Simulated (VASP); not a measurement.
# A VASP study of Ca3FeRhO6 (PBEsol + U): structure first, properties next, part 8 of 9

Wanted: the relaxed cell of Ca3FeRhO6 and its properties. The start is a cell from a database of measured crystal structures.

VASP 6.6.1; PBEsol, DFT+U (Fe d 3 eV, Rh d 3 eV), spin-polarised from a ferromagnetic start; plane waves and PAW (Ca_sv, Fe, Rh_pv, O).

Still holding for the runs below: The magnetic state follows from one typed start and may not be the lowest.

So far, gap on the k-mesh (eV): 1.33 in steps 2, 3, 4 and 6. The relaxed cell has a = 9.106, c = 10.707 Å (conventional setting).

## (8) Field gradients at the nuclei (PBEsol + U)

Field gradients probe how far the charge around each nucleus departs from cubic symmetry; LASPH keeps the non-spherical terms inside the spheres.

INCAR reads:

```
SYSTEM = Ca3FeRhO6
PREC = Accurate
ENCUT = 520
EDIFF = 1E-07
NELM = 100
ISMEAR = 0
SIGMA = 0.05
LREAL = Auto
ALGO = Fast
GGA = PS
NBANDS = 128
ISPIN = 2
MAGMOM = 0.006 0.006 0.006 0.006 0.006 0.006 4.072 4.072 0.079 0.079 0.111 0.111 0.111 0.111 0.111 0.111 0.111 0.111 0.111 0.111 0.111 0.111
LDAU = .TRUE.
LDAUTYPE = 2
LDAUL = -1 2 2 -1
LDAUU = 0 3 3 0
LDAUJ = 0 0 0 0
LDAUPRINT = 1
LASPH = .TRUE.
LMAXMIX = 4
LORBIT = 11
LWAVE = .FALSE.
LCHARG = .FALSE.
KPAR = 8
LEFG = .TRUE.
```

POSCAR reads:

```
Ca3FeRhO6
1.0
    4.5530437484      2.6287010338      3.5690670341
   -4.5530437484      2.6287010338      3.5690670341
    0.0000000000     -5.2574020675      3.5690670341
Ca Fe Rh O
6 2 2 12
Direct
    0.6187243910      0.8812756090      0.2500000000
    0.2500000000      0.6187243910      0.8812756090
    0.8812756090      0.2500000000      0.6187243910
    0.3812756090      0.1187243910      0.7500000000
    0.7500000000      0.3812756090      0.1187243910
    0.1187243910      0.7500000000      0.3812756090
    0.2500000000      0.2500000000      0.2500000000
    0.7500000000      0.7500000000      0.7500000000
    0.0000000000      0.0000000000      0.0000000000
    0.5000000000      0.5000000000      0.5000000000
    0.2992439191      0.9623634048      0.0994323076
    0.0994323076      0.2992439191      0.9623634048
    0.9623634048      0.0994323076      0.2992439191
    0.4005676924      0.5376365952      0.2007560809
    0.5376365952      0.2007560809      0.4005676924
    0.2007560809      0.4005676924      0.5376365952
    0.7007560809      0.0376365952      0.9005676924
    0.9005676924      0.7007560809      0.0376365952
    0.0376365952      0.9005676924      0.7007560809
    0.5994323076      0.4623634048      0.7992439191
    0.4623634048      0.7992439191      0.5994323076
    0.7992439191      0.5994323076      0.4623634048
```

KPOINTS reads:

```
Automatic mesh
0
Gamma
4 4 4
0 0 0
```

The projector-augmented-wave data sets are Ca_sv, Fe, Rh_pv and O (PBE family, release 64).

Started as:

```bash
$ mpirun -np 8 vasp_std
```

Output:

```text
[... set-up lines as in an earlier step ...]
 entering main loop
       N       E                     dE             d eps       ncg     rms          rms(c)
DAV:   1     0.227416482696E+04    0.22742E+04   -0.86683E+04  6664   0.149E+03
DAV:   2     0.124449859611E+03   -0.21497E+04   -0.20074E+04  6720   0.469E+02
DAV:   3    -0.158743328935E+03   -0.28319E+03   -0.26725E+03  8312   0.167E+02
DAV:   4    -0.176054944338E+03   -0.17312E+02   -0.17033E+02  9624   0.433E+01
DAV:   5    -0.177496821235E+03   -0.14419E+01   -0.14371E+01 12464   0.986E+00    0.562E+01
RMM:   6    -0.153447207942E+03    0.24050E+02   -0.17257E+02  8777   0.385E+01    0.792E+01
RMM:   7    -0.149933727831E+03    0.35135E+01   -0.24064E+01  8470   0.177E+01    0.303E+01
RMM:   8    -0.149650667380E+03    0.28306E+00   -0.41320E+00  9402   0.539E+00    0.198E+01
RMM:   9    -0.149597390756E+03    0.53277E-01   -0.15204E+00 10205   0.364E+00    0.470E+00
RMM:  10    -0.149639179953E+03   -0.41789E-01   -0.42834E-01 11913   0.178E+00    0.124E+00
RMM:  11    -0.149656874002E+03   -0.17694E-01   -0.20532E-01 12526   0.859E-01    0.790E-01
RMM:  12    -0.149668529636E+03   -0.11656E-01   -0.98535E-02 12850   0.531E-01    0.379E-01
RMM:  13    -0.149675011111E+03   -0.64815E-02   -0.52991E-02 12576   0.378E-01    0.264E-01
RMM:  14    -0.149678036732E+03   -0.30256E-02   -0.26071E-02 12562   0.300E-01    0.113E-01
WARNING in EDDRMM: call to ZHEGV failed, returncode =   6  3     68
RMM:  15    -0.149679712049E+03   -0.16753E-02   -0.16359E-02 13010   0.217E-01    0.756E-02
RMM:  16    -0.149680617956E+03   -0.90591E-03   -0.91641E-03 13041   0.168E-01    0.726E-02
RMM:  17    -0.149681227200E+03   -0.60924E-03   -0.61781E-03 13190   0.130E-01    0.467E-02
RMM:  18    -0.149681576248E+03   -0.34905E-03   -0.34620E-03 12878   0.105E-01    0.280E-02
RMM:  19    -0.149681817598E+03   -0.24135E-03   -0.24414E-03 13171   0.846E-02    0.185E-02
RMM:  20    -0.149681974315E+03   -0.15672E-03   -0.15759E-03 13101   0.677E-02    0.158E-02
RMM:  21    -0.149682080766E+03   -0.10645E-03   -0.10643E-03 12961   0.551E-02    0.166E-02
RMM:  22    -0.149682151137E+03   -0.70372E-04   -0.70230E-04 12764   0.453E-02    0.137E-02
 num prob RMM:  23    -0.149682199897E+03   -0.48760E-04   -0.49423E-04 12342   0.379E-02    0.208E-02
WARNING in EDDRMM: call to ZHEGV failed, returncode =   8  4     99
RMM:  24    -0.149682233689E+03   -0.33791E-04   -0.33590E-04 12554   0.328E-02    0.121E-02
 num prob WARNING in EDDRMM: call to ZHEGV failed, returncode =   6  3     62
 num prob  num prob  num prob  num prob  num prob  num prob  num prob  num prob  num prob  num prob  num prob  num prob  num prob  num prob  num prob RMM:  25    -0.149682257637E+03   -0.23948E-04   -0.24418E-04 11949   0.273E-02    0.162E-02
 num prob  num prob  num prob  num prob  num prob  num prob  num prob  num prob  num prob  num prob RMM:  26    -0.149682274984E+03   -0.17347E-04   -0.17124E-04 12174   0.235E-02    0.133E-02
 num prob  num prob  num prob  num prob  num prob  num prob  num prob  num prob  num prob  num prob  num prob  num prob  num prob  num prob  num prob  num prob  num prob  num prob  num prob  num prob  num prob  num prob  num prob  num prob  num prob  num prob  num prob  num prob  num prob  num prob  num prob  num prob  num prob  num prob  num prob  num prob  num prob  num prob  num prob  num prob  num prob  num prob  [...]
 num prob  num prob  num prob  num prob  num prob  num prob  num prob  num prob  num prob  num prob  num prob  num prob  num prob  num prob  num prob  num prob  num prob  num prob  num prob  num prob  num prob  num prob  num prob  num prob  num prob  num prob  num prob  num prob  num prob  num prob  num prob  num prob  num prob  num prob  num prob  num prob  num prob  num prob  num prob  num prob  num prob  num prob  num prob  num prob  num prob  num prob WARNING in EDDRMM: call to ZHEGV failed, returncode =   6  3     76
 num prob  num prob  num prob  num prob  num prob  num prob  num prob  num prob  num prob  num prob  num prob  num prob  num prob  num prob  num prob  num prob RMM:  28    -0.149682296217E+03   -0.89506E-05   -0.90671E-05 11015   0.175E-02    0.162E-02
 num prob  num prob  num prob  num prob  num prob  num prob  num prob  num prob  num prob  num prob  num prob  num prob  num prob  num prob  num prob  num prob  num prob  num prob  num prob  num prob  num prob  num prob  num prob  num prob  num prob  num prob  num prob  num prob  num prob RMM:  29    -0.149682303260E+03   -0.70427E-05   -0.68082E-05 11537   0.155E-02    0.155E-02
 num prob  num prob  num prob  num prob  num prob  num prob  num prob  num prob  num prob  num prob  num prob  num prob  num prob  num prob  num prob  num prob  num prob  num prob  num prob  num prob  num prob  num prob  num prob  num prob  num prob  num prob  num prob  num prob  num prob  num prob  num prob  num prob  num prob  num prob  num prob  num prob  num prob  num prob  num prob  num prob WARNING in EDDRMM: call to ZHEGV failed, returncode =   6  3     17
WARNING in EDDRMM: call to ZHEGV failed, returncode =   8  4     23
 num prob  num prob  num prob  num prob  num prob  num prob  num prob  num prob  num prob  num prob  num prob  num prob  num prob  num prob  num prob  num prob  num prob  num prob  num prob  num prob  num prob  num prob  num prob  num prob  num prob  num prob  num prob  num prob  num prob  num prob  num prob  num prob  num prob  num prob  num prob  num prob  num prob  num prob  num prob  num prob  num prob WARNING in EDDRMM: call to ZHEGV failed, returncode =   6  3     79
RMM:  30    -0.149682308184E+03   -0.49241E-05   -0.49993E-05 10619   0.133E-02    0.161E-02
WARNING in EDDRMM: call to ZHEGV failed, returncode =   8  4     14
WARNING in EDDRMM: call to ZHEGV failed, returncode =   6  3     29
 num prob  num prob  num prob  num prob  num prob  num prob  num prob  num prob  num prob  num prob  num prob  num prob  num prob  num prob  num prob  num prob  num prob  num prob  num prob  num prob  num prob  num prob  num prob  num prob  num prob  num prob  num prob  num prob  num prob  num prob  num prob  num prob  num prob  num prob  num prob  num prob  num prob  num prob  num prob  num prob  num prob  num prob  num prob  num prob  num prob  num prob  num prob  num prob  num prob  num prob  num prob  num prob  num prob  num prob  num prob WARNING in EDDRMM: call to ZHEGV failed, returncode =   8  4     15
 num prob  num prob  num prob  num prob  num prob  num prob  num prob RMM:  31    -0.149682311806E+03   -0.36220E-05   -0.37298E-05 10695   0.117E-02    0.172E-02
[...]
0.0000000   -21.0995969    23.6145497   -21.5164709    12.5907919    22.2628424
     0.0000293   -21.0995914    23.6145437   -21.5164655    12.5907887    22.2628368
     0.0000403   -21.0995878    23.6145397   -21.5164619    12.5907866    22.2628330
     0.0000555   -21.0995816    23.6145329   -21.5164557    12.5907829    22.2628265
     0.0000765   -21.0995713    23.6145214   -21.5164453    12.5907767    22.2628157

ion  14
     0.0000000     6.8087703     7.8451318    -7.2676262    -4.1048085     7.3684993
     0.0000293     6.8087702     7.8451317    -7.2676261    -4.1048085     7.3684992
     0.0000403     6.8087702     7.8451317    -7.2676261    -4.1048085     7.3684992
     0.0000555     6.8087701     7.8451316    -7.2676260    -4.1048084     7.3684991
     0.0000765     6.8087699     7.8451314    -7.2676258    -4.1048083     7.3684989

     0.0000000    21.0995969    23.6145497   -21.5164709   -12.5907919    22.2628424
     0.0000293    21.0995914    23.6145437   -21.5164655   -12.5907887    22.2628368
     0.0000403    21.0995878    23.6145397   -21.5164619   -12.5907866    22.2628330
     0.0000555    21.0995816    23.6145329   -21.5164557   -12.5907829    22.2628265
     0.0000765    21.0995713    23.6145214   -21.5164453   -12.5907767    22.2628157

ion  15
     0.0000000     2.9769224    -0.3676974    -7.2676262     8.8464877    -9.5808177
     0.0000293     2.9769224    -0.3676974    -7.2676261     8.8464876    -9.5808176
     0.0000403     2.9769224    -0.3676974    -7.2676261     8.8464876    -9.5808175
     0.0000555     2.9769223    -0.3676974    -7.2676260     8.8464875    -9.5808174
     0.0000765     2.9769223    -0.3676974    -7.2676258     8.8464872    -9.5808172

     0.0000000     8.7303886    -0.9033292   -21.5164709    26.7461959   -29.4042081
     0.0000293     8.7303865    -0.9033289   -21.5164655    26.7461891   -29.4042006
     0.0000403     8.7303850    -0.9033288   -21.5164619    26.7461845   -29.4041955
     0.0000555     8.7303825    -0.9033286   -21.5164557    26.7461768   -29.4041870
     0.0000765     8.7303783    -0.9033282   -21.5164453    26.7461638   -29.4041726

ion  16
     0.0000000    -9.7856927    -7.4774344    -7.2676262    -4.7416792     2.2123184
     0.0000293    -9.7856926    -7.4774343    -7.2676261    -4.7416791     2.2123184
     0.0000403    -9.7856926    -7.4774343    -7.2676261    -4.7416791     2.2123184
     0.0000555    -9.7856924    -7.4774342    -7.2676260    -4.7416790     2.2123183
     0.0000765    -9.7856922    -7.4774340    -7.2676258    -4.7416789     2.2123183

     0.0000000   -29.8299855   -22.7112205   -21.5164709   -14.1554039     7.1413657
     0.0000293   -29.8299779   -22.7112147   -21.5164655   -14.1554004     7.1413638
     0.0000403   -29.8299728   -22.7112108   -21.5164619   -14.1553980     7.1413626
     0.0000555   -29.8299642   -22.7112042   -21.5164557   -14.1553939     7.1413604
     0.0000765   -29.8299496   -22.7111932   -21.5164453   -14.1553871     7.1413569

ion  17
     0.0000000    -2.9769224    -0.3676974    -7.2676262    -8.8464877    -9.5808177
     0.0000293    -2.9769224    -0.3676974    -7.2676261    -8.8464876    -9.5808176
     0.0000403    -2.9769224    -0.3676974    -7.2676261    -8.8464876    -9.5808175
     0.0000555    -2.9769223    -0.3676974    -7.2676260    -8.8464875    -9.5808174
     0.0000765    -2.9769223    -0.3676974    -7.2676258    -8.8464872    -9.5808172

     0.0000000    -8.7303886    -0.9033292   -21.5164709   -26.7461959   -29.4042081
     0.0000293    -8.7303865    -0.9033289   -21.5164655   -26.7461891   -29.4042006
     0.0000403    -8.7303850    -0.9033288   -21.5164619   -26.7461845   -29.4041955
     0.0000555    -8.7303825    -0.9033286   -21.5164557   -26.7461768   -29.4041870
     0.0000765    -8.7303783    -0.9033282   -21.5164453   -26.7461638   -29.4041726

ion  18
     0.0000000     9.7856927    -7.4774344    -7.2676262     4.7416792     2.2123184
     0.0000293     9.7856926    -7.4774343    -7.2676261     4.7416791     2.2123184
     0.0000403     9.7856926    -7.4774343    -7.2676261     4.7416791     2.2123184
     0.0000555     9.7856924    -7.4774342    -7.2676260     4.7416790     2.2123183
     0.0000765     9.7856922    -7.4774340    -7.2676258     4.7416789     2.2123183

     0.0000000    29.8299855   -22.7112205   -21.5164709    14.1554039     7.1413657
     0.0000293    29.8299779   -22.7112147   -21.5164655    14.1554004     7.1413638
     0.0000403    29.8299728   -22.7112108   -21.5164619    14.1553980     7.1413626
     0.0000555    29.8299642   -22.7112042   -21.5164557    14.1553939     7.1413604
     0.0000765    29.8299496   -22.7111932   -21.5164453    14.1553871     7.1413569

ion  19
     0.0000000    -6.8087703     7.8451318    -7.2676262     4.1048085     7.3684993
     0.0000293    -6.8087702     7.8451317    -7.2676261     4.1048085     7.3684992
     0.0000403    -6.8087702     7.8451317    -7.2676261     4.1048085     7.3684992
     0.0000555    -6.8087701     7.8451316    -7.2676260     4.1048084     7.3684991
     0.0000765    -6.8087699     7.8451314    -7.2676258     4.1048083     7.3684989

     0.0000000   -21.0995969    23.6145497   -21.5164709    12.5907919    22.2628424
     0.0000293   -21.0995914    23.6145437   -21.5164655    12.5907887    22.2628368
     0.0000403   -21.0995878    23.6145397   -21.5164619    12.5907866    22.2628330
     0.0000555   -21.0995816    23.6145329   -21.5164557    12.5907829    22.2628265
     0.0000765   -21.0995713    23.6145214   -21.5164453    12.5907767    22.2628157

ion  20
     0.0000000     6.8087703     7.8451318    -7.2676262    -4.1048085     7.3684993
     0.0000293     6.8087702     7.8451317    -7.2676261    -4.1048085     7.3684992
     0.0000403     6.8087702     7.8451317    -7.2676261    -4.1048085     7.3684992
     0.0000555     6.8087701     7.8451316    -7.2676260    -4.1048084     7.3684991
     0.0000765     6.8087699     7.8451314    -7.2676258    -4.1048083     7.3684989

     0.0000000    21.0995969    23.6145497   -21.5164709   -12.5907919    22.2628424
     0.0000293    21.0995914    23.6145437   -21.5164655   -12.5907887    22.2628368
     0.0000403    21.0995878    23.6145397   -21.5164619   -12.5907866    22.2628330
     0.0000555    21.0995816    23.6145329   -21.5164557   -12.5907829    22.2628265
     0.0000765    21.0995713    23.6145214   -21.5164453   -12.5907767    22.2628157

ion  21
     0.0000000     2.9769224    -0.3676974    -7.2676262     8.8464877    -9.5808177
     0.0000293     2.9769224    -0.3676974    -7.2676261     8.8464876    -9.5808176
     0.0000403     2.9769224    -0.3676974    -7.2676261     8.8464876    -9.5808175
     0.0000555     2.9769223    -0.3676974    -7.2676260     8.8464875    -9.5808174
     0.0000765     2.9769223    -0.3676974    -7.2676258     8.8464872    -9.5808172

     0.0000000     8.7303886    -0.9033292   -21.5164709    26.7461959   -29.4042081
     0.0000293     8.7303865    -0.9033289   -21.5164655    26.7461891   -29.4042006
     0.0000403     8.7303850    -0.9033288   -21.5164619    26.7461845   -29.4041955
     0.0000555     8.7303825    -0.9033286   -21.5164557    26.7461768   -29.4041870
     0.0000765     8.7303783    -0.9033282   -21.5164453    26.7461638   -29.4041726

ion  22
     0.0000000    -9.7856927    -7.4774344    -7.2676262    -4.7416792     2.2123184
     0.0000293    -9.7856926    -7.4774343    -7.2676261    -4.7416791     2.2123184
     0.0000403    -9.7856926    -7.4774343    -7.2676261    -4.7416791     2.2123184
     0.0000555    -9.7856924    -7.4774342    -7.2676260    -4.7416790     2.2123183
     0.0000765    -9.7856922    -7.4774340    -7.2676258    -4.7416789     2.2123183

     0.0000000   -29.8299855   -22.7112205   -21.5164709   -14.1554039     7.1413657
     0.0000293   -29.8299779   -22.7112147   -21.5164655   -14.1554004     7.1413638
     0.0000403   -29.8299728   -22.7112108   -21.5164619   -14.1553980     7.1413626
     0.0000555   -29.8299642   -22.7112042   -21.5164557   -14.1553939     7.1413604
     0.0000765   -29.8299496   -22.7111932   -21.5164453   -14.1553871     7.1413569

   1 F= -.14968233E+03 E0= -.14968233E+03  d E =-.213329E-19  mag=    10.0000
```

It took 8.3 min on 8 MPI ranks of Intel Xeon 6975P-C (Granite Rapids), shared host; peak memory 6.4 GiB.

(Continued in part 9 of 9.)

[Lines on the potential files, build, host, timing and source positions are cut from VASP's logs without a mark.]

[Logs are printed without paths, hosts, clocks, repeated set-up lines and the standing remarks that a program may print on its own settings, such as how far it seeks lower states.]

[Hosts, paths, dates, database ids (printed as entryN), source tags and the programs' standing remarks are cut or masked in the printed files.]

[A measured line is paired with the nearest computed mode of its activity, which favours agreement.]

[In band tables of VASP the shares of atoms and orbitals are scaled to a sum of 1 inside the atoms' spheres.]
